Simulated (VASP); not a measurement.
A 71-atom supercell of GaN (wurtzite) holds Ge on the Ga site with a neighbouring N vacancy in charge state -1. It is relaxed twice, with the total moment held at 1 and at 3 μB. The numbers are results of PBE GGA, VASP's PBE PAW potentials (set 64) (plane waves; VASP), not measurements. Run with PREC = Normal, LREAL = Auto, ISYM = 0, NELECT = 285.0, EDIFF = 1E-5, 400 eV cut-off, 1×1×1 Γ-centred mesh, Gaussian smearing of 0.050 eV, potentials Ga N Ge.

The cell is charged, with a uniform compensating background. The supercell is sampled at Γ alone, which is coarse: total energies, pressure and levels can be off, energies of defects by several tenths of an eV.

Which spin state lies lower, and by how much?

The state with 1 μB lies lower, by 0.57 eV.

The cell is a supercell with a defect, built from GaN (wurtzite).
